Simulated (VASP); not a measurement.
An input for Quantum ESPRESSO's pw.x (written as the equivalent of a VASP run, and not itself run):

```
&CONTROL
  calculation = 'scf'
  pseudo_dir = './pseudo'
  outdir = './out'
  tprnfor = .true.
  tstress = .false.
/
&SYSTEM
  ibrav = 0
  nat = 14
  ntyp = 2
  ecutwfc = 84
  occupations = 'smearing'
  smearing = 'gaussian'
  degauss = 0.000735
  input_dft = 'pbe0'
  nqx1 = 2
  nqx2 = 2
  nqx3 = 2
/
&ELECTRONS
  conv_thr = 7.3e-08
  electron_maxstep = 100
/
ATOMIC_SPECIES
  Hf 178.490 Hf.upf
  N 14.007 N.upf
CELL_PARAMETERS angstrom
    -3.2927490    3.2927490    3.2927490
     3.2927490   -3.2927490    3.2927490
     3.2927490    3.2927490   -3.2927490
ATOMIC_POSITIONS crystal
  Hf   0.8750000  0.2500000  0.1250000
  Hf   0.7500000  0.3750000  0.6250000
  Hf   0.6250000  0.7500000  0.3750000
  Hf   0.2500000  0.1250000  0.8750000
  Hf   0.1250000  0.8750000  0.2500000
  Hf   0.3750000  0.6250000  0.7500000
  N    0.5000000  0.0000000  0.6336600
  N    0.0000000  0.1336600  0.5000000
  N    0.8663400  0.8663400  0.8663400
  N    0.1336600  0.5000000  0.0000000
  N    0.0000000  0.6336600  0.5000000
  N    0.5000000  0.0000000  0.1336600
  N    0.6336600  0.5000000  0.0000000
  N    0.3663400  0.3663400  0.3663400
K_POINTS automatic
  2 2 2 0 0 0
```

Translate this input to VASP (INCAR, KPOINTS, POSCAR, choice of POTCAR).

One answer among several that fit: 
### INCAR
```
SYSTEM = Hf3N4
PREC = Accurate
ENCUT = 400
EDIFF = 1E-6
NELM = 100
ALGO = Normal
LREAL = Auto
LASPH = .TRUE.
ISMEAR = 0
SIGMA = 0.01
GGA = PE
AEXX = 0.25
HFRCUT = -1
LHFCALC = .TRUE.
PRECFOCK = Fast
ISYM = 3
LMAXMIX = 6
LWAVE = .FALSE.
LCHARG = .FALSE.
ISIF = 2
```

**POSCAR**
```
Hf3N4
5.7032090
 -0.5773502251   0.5773502251   0.5773502251
  0.5773502251  -0.5773502251   0.5773502251
  0.5773502251   0.5773502251  -0.5773502251
Hf N
6 8
direct
  0.8750000000   0.2500000000   0.1250000000
  0.7500000000   0.3750000000   0.6250000000
  0.6250000000   0.7500000000   0.3750000000
  0.2500000000   0.1250000000   0.8750000000
  0.1250000000   0.8750000000   0.2500000000
  0.3750000000   0.6250000000   0.7500000000
  0.5000000000   0.0000000000   0.6336600000
  0.0000000000   0.1336600000   0.5000000000
  0.8663400000   0.8663400000   0.8663400000
  0.1336600000   0.5000000000   0.0000000000
  0.0000000000   0.6336600000   0.5000000000
  0.5000000000   0.0000000000   0.1336600000
  0.6336600000   0.5000000000   0.0000000000
  0.3663400000   0.3663400000   0.3663400000
```

KPOINTS:
```
Automatic mesh
0
Gamma
2 2 2
0 0 0
```

POTCAR, in this order: Hf_pv N (PBE.64 set). Program: vasp_std.

What does not carry over: the potentials are each code's own (VASP's PAW set, PseudoDojo norm-conserving files in pw.x), so ENCUT and ecutwfc are chosen apart and not converted; conv_thr bounds pw.x's estimated SCF error, while EDIFF bounds the energy change between steps; the singularity of exact exchange is treated differently by default.

The structure comes from a computed database's Hf3N4 entry, a phase known from measurement. The cell was not relaxed at this level. The k-mesh is coarse (spacing up to 0.67 per Å, 2π included), so the numbers may not be converged in it. The run is one of a series of settings (KPOINTS 2×2×2 Γ-centred mesh against the base run), some of them coarse on purpose.
